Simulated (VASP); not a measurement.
Input:

```xyz
4
Lattice="3.4533 0.0000 0.0000 -1.7267 2.9907 0.0000 0.0000 0.0000 5.5232" Properties=species:S:1:pos:R:3 pbc="T T T"
Cr    -1.7267     2.9907     5.5232
Cr     0.0000     0.0000     2.7616
As     0.0000     1.9938     1.3808
As     1.7267     0.9969     4.1424
```

Computed with LDA (Ceperley-Alder, Perdew-Zunger), VASP's LDA PAW potentials (set 64) (plane waves; VASP). Settings: 400 eV cut-off, 11×11×6 Γ-centred mesh, tetrahedra with Blöchl corrections, potentials Cr_pv As.

The run starts ferromagnetic, with the moments of both Cr atoms parallel; antiferromagnetic and helical orders aren't compared here.

Problem. Predict the cell moment, energy per atom (σ→0), band gap (on the k-mesh) with the smallest direct gap where there is one.

Solution. 
The band gap (on the k-mesh) comes out as none (metal, semimetal or under 0.01 eV), the cell moment is 3.08 μB and the energy per atom (σ→0) comes out as -8.099 eV/atom.

Problem. Give the moment on each site (PAW-sphere projection).

Solution. 
```csv
site,moment (μB)
Cr1,1.57
Cr2,1.57
As3,-0.08
As4,-0.08
```

The structure comes from a computed database's CrAs entry (P6_3/mmc); how it stands against other phases isn't given here. It was relaxed first, which changed the volume by -16 %.
